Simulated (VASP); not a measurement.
These are PBEsol GGA, VASP's PBE PAW potentials (set 64) (plane waves; VASP) values and carry that method's errors.

Gaps are without spin-orbit coupling.

```json
{
 "volume_per_atom": "16.31 Å³/atom",
 "band gap (over mesh and band path)": "1.20 eV",
 "smallest direct gap (over mesh and band path)": "1.32 eV"
}
```

Which relaxed crystal gives these values?
(A) SiO2, P4_12_12 (92)
(B) HgO, P3_121 (152)
(C) MgBr2, P-3m1 (164)
(D) HgTe, P3_121 (152)

B, HgO, P3_121 (152)
